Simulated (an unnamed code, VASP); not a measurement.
**IrC in VASP and in the unnamed code**

```xyz
2
Lattice="0.0000 2.3099 2.3099 2.3099 0.0000 2.3099 2.3099 2.3099 0.0000" Properties=species:S:1:pos:R:3 pbc="T T T"
Ir    0.0000    0.0000    0.0000
C     1.1550    1.1550    1.1550
```

Change from the starting cell: species swapped into the SiGe type (F-43m, No. 216).

Alike in both runs: task relaxation of cell and atoms; functional PBE; k mesh 20 × 20 × 20; occupations gaussian, width 0.1 eV; no spin polarisation.

```csv
,VASP,unnamed code
version,VASP 6.6.1,unnamed code
potentials or method,"VASP PAW PBE potentials, release 64 (Ir, C)","scalar-relativistic, plane waves, PAW"
plane-wave cutoff (eV),600,420
valence electrons in the cell,13,21
```

```tsv
	VASP	unnamed code	unnamed code less VASP
gap on the k mesh at the Fermi level, each at its own relaxed structure (eV)	none	none	-
relaxed volume (Å³/atom)	12.42	12.33	-0.084
relaxed cell length with the largest relative difference (Å)	3.275	3.267	-0.0074
```

A gap of «none» marks a metal or a gap that the smearing closes. The two sets of potentials don't hold the same shells in valence.

The runs have no spin-orbit coupling, so splittings on Ir are missing.

Run times:

|  | VASP | unnamed code |
| --- | --- | --- |
| wall time | not given | 33 s |
| run on | 1 core | 1 thread |
| processor | Intel Xeon 6975P-C (Granite Rapids) | Arm Neoverse V1 |
| launch command | `mpirun -np 1 vasp_std > vasp.out` | `dft run input.yaml --threads 1 --pin off --max-ram 2048MiB --backend cpu --events-out ev --progress --plain --runs-dir out` |

Each time is that of a single run on a host shared with other jobs, which can slow it. The unnamed code's time covers its whole relaxation, of 3 steps. The unnamed code was a development build.
